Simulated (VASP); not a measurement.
These are PBEsol GGA, VASP's PBE PAW potentials (set 64) (plane waves; VASP) values and carry that method's errors.

VASP ran on this input.

**KPOINTS**
```
Automatic mesh
0
Gamma
7 7 5
0 0 0
```

**POSCAR**
```
GaN
1.0
  3.1163375935   0.0000000000   0.0000000000
  0.0000000000   3.1799363199   0.0000000000
  0.0000000000   0.0000000000   4.5394913966
Ga N
2 2
Direct
  0.0000000000   0.0000000000   0.9984506442
  0.5000000000   0.5000000000   0.4984506442
  0.5000000000   0.0000000000   0.2515493558
  0.0000000000   0.5000000000   0.7515493558
```

### INCAR
```
ALGO=Normal
EDIFF=1E-6
EDIFFG=-0.01
ENCUT=620
GGA=PS
IBRION=2
ISIF=3
ISMEAR=0
LASPH=.TRUE.
LATTICE_CONSTRAINTS=.FALSE. .FALSE. .TRUE.
LCHARG=.FALSE.
LMAXMIX=4
LREAL=.FALSE.
LWAVE=.FALSE.
NELM=100
NSW=30
PREC=Accurate
SIGMA=0.05
SYSTEM=GaN
```

POTCAR, in this order: Ga_d N (PBE.64 set). Program: vasp_std.

Output of the run:

### OUTCAR
```
 ion  position               nearest neighbor table
   1  0.000  0.000  0.998-   3 1.94   3 1.94   4 1.95   4 1.95
   2  0.500  0.500  0.498-   4 1.94   4 1.94   3 1.95   3 1.95
   3  0.500  0.000  0.252-   1 1.94   1 1.94   2 1.95   2 1.95
   4  0.000  0.500  0.752-   2 1.94   2 1.94   1 1.95   1 1.95
  LATTYP: Found a simple orthorhombic cell.
 ALAT       =     3.1163375935
 B/A-ratio  =     1.0204081633
 C/A-ratio  =     1.4566751067
 Subroutine PRICEL returns following result:
  LATTYP: Found a body centered orthorhombic cell.
 ALAT       =     3.1163375935
 B/A-ratio  =     1.0204081633
 C/A-ratio  =     1.4566751067
 Subroutine GETGRP returns: Found  4 space group operations
The static configuration has the point symmetry C_2v.
The dynamic configuration has the point symmetry C_2v.
 Subroutine INISYM returns: Found  4 space group operations
 Subroutine IBZKPT returns following result:
 Found     48 irreducible k-points:

 Following reciprocal coordinates:
            Coordinates               Weight
  0.000000  0.000000  0.000000      1.000000
  0.142857  0.000000  0.000000      2.000000
  0.285714  0.000000  0.000000      2.000000
  0.428571  0.000000  0.000000      2.000000
  0.000000  0.142857  0.000000      2.000000
  0.142857  0.142857  0.000000      4.000000
  0.285714  0.142857  0.000000      4.000000
  0.428571  0.142857  0.000000      4.000000
  0.000000  0.285714  0.000000      2.000000
  0.142857  0.285714  0.000000      4.000000
  0.285714  0.285714  0.000000      4.000000
  0.428571  0.285714  0.000000      4.000000
  0.000000  0.428571  0.000000      2.000000
  0.142857  0.428571  0.000000      4.000000
  0.285714  0.428571  0.000000      4.000000
  0.428571  0.428571  0.000000      4.000000
  0.000000  0.000000  0.200000      2.000000
...
```

File OSZICAR:
```
       N       E                     dE             d eps       ncg     rms          rms(c)
DAV:   1     0.281668744675E+03    0.28167E+03   -0.20500E+04  2338   0.333E+03
DAV:   2     0.769486940396E+01   -0.27397E+03   -0.26433E+03  2312   0.560E+02
DAV:   3    -0.283237348304E+02   -0.36019E+02   -0.35438E+02  2430   0.163E+02
DAV:   4    -0.298822765104E+02   -0.15585E+01   -0.15519E+01  2932   0.358E+01
DAV:   5    -0.299077384504E+02   -0.25462E-01   -0.25443E-01  2424   0.421E+00    0.102E+01
DAV:   6    -0.262007740247E+02    0.37070E+01   -0.13087E+01  3838   0.585E+01    0.306E+00
DAV:   7    -0.262798607928E+02   -0.79087E-01   -0.16104E+00  2142   0.112E+01    0.261E+00
DAV:   8    -0.262593647371E+02    0.20496E-01   -0.31896E-01  3754   0.872E+00    0.102E+00
DAV:   9    -0.262317441886E+02    0.27621E-01   -0.13032E-01  3654   0.633E+00    0.286E-01
DAV:  10    -0.262326487621E+02   -0.90457E-03   -0.68856E-03  2292   0.893E-01    0.124E-01
DAV:  11    -0.262325982180E+02    0.50544E-04   -0.72323E-04  3184   0.548E-01    0.193E-02
DAV:  12    -0.262326013298E+02   -0.31118E-05   -0.15595E-04  2668   0.989E-02    0.102E-02
DAV:  13    -0.262326007596E+02    0.57022E-06   -0.20147E-05  3008   0.995E-02    0.307E-03
DAV:  14    -0.262326008411E+02   -0.81516E-07   -0.17075E-06  1674   0.271E-02
   1 F= -.26232601E+02 E0= -.26232601E+02  d E =-.262326E+02
```

File OUTCAR:
```
------------------------ aborting loop because EDIFF is reached ----------------------------------------
  FORCE on cell =-STRESS in cart. coord.  units (eV):
  Direction    XX          YY          ZZ          XY          YZ          ZX
  --------------------------------------------------------------------------------------
  Total        1.6324319     -0.1529870      0.0149967      0.0000000      0.0000000      0.0000000
  in kB       58.1400690     -5.4487266      0.5341158      0.0000000      0.0000000      0.0000000
  external PRESSURE =      17.7418194 kB  Pullay stress =       0.0000000 kB
  volume of cell :       44.99
      direct lattice vectors                 reciprocal lattice vectors
     3.116337593  0.000000000  0.000000000     0.320889496  0.000000000  0.000000000
     0.000000000  3.179936320  0.000000000     0.000000000  0.314471706  0.000000000
     0.000000000  0.000000000  4.539491397     0.000000000  0.000000000  0.220288996
  FREE ENERGIE OF THE ION-ELECTRON SYSTEM (eV)
  ---------------------------------------------------
  free  energy   TOTEN  =       -26.2326008411 eV

  energy  without entropy=      -26.2326008411  energy(sigma->0) =      -26.23260084

 reached required accuracy - stopping structural energy minimisation
```
(Selected blocks of OUTCAR.)

OUTCAR:
```
 val. band max:        5.4472185341   @ k =   0.0000   0.0000   0.0000

 cond. band min:       7.1266014867   @ k =   0.0000   0.0000   0.0000


 Fermi energy:         5.6934398161

 k-point     1 :       0.0000    0.0000    0.0000
  band No.  band energies     occupation
      1     -10.7416      2.00000
      2      -9.5520      2.00000
      3      -8.0962      2.00000
      4      -8.0777      2.00000
      5      -8.0693      2.00000
      6      -7.9897      2.00000
      7      -7.7598      2.00000
      8      -7.7477      2.00000
      9      -7.7395      2.00000
     10      -7.7373      2.00000
     11      -7.6618      2.00000
     12      -6.1336      2.00000
     13      -1.0560      2.00000
     14       2.5012      2.00000
     15       2.7987      2.00000
     16       5.2756      2.00000
     17       5.3030      2.00000
     18       5.4472      2.00000
     19       7.1266      0.00000
     20       8.6380      0.00000
     21      12.2392      0.00000
     22      15.4054      0.00000

 k-point     2 :       0.1429    0.0000    0.0000
  band No.  band energies     occupation
      1     -10.5787      2.00000
      2      -9.5523      2.00000
      3      -8.0683      2.00000
      4      -8.0604      2.00000
      5      -8.0234      2.00000
      6      -7.9690      2.00000
      7      -7.7953      2.00000
      8      -7.7653      2.00000
      9      -7.7464      2.00000
     10      -7.7340      2.00000
     11      -7.6782      2.00000
     12      -6.0042      2.00000
     13      -0.9127      2.00000
     14       1.8971      2.00000
     15       2.6961      2.00000
     16       4.1191      2.00000
     17       4.9439      2.00000
     18       5.2473      2.00000
     19       8.1910      0.00000
     20       9.3369      0.00000
     21      12.8912      0.00000
     22      15.0608      0.00000

 k-point     3 :       0.2857    0.0000    0.0000
  band No.  band energies     occupation
      1     -10.1883      2.00000
...
```

The compound is GaN in the zinc blende structure, a metastable form; wurtzite is the usual one. This cell is a film held at an in-plane strain of -2 % and +0 %.
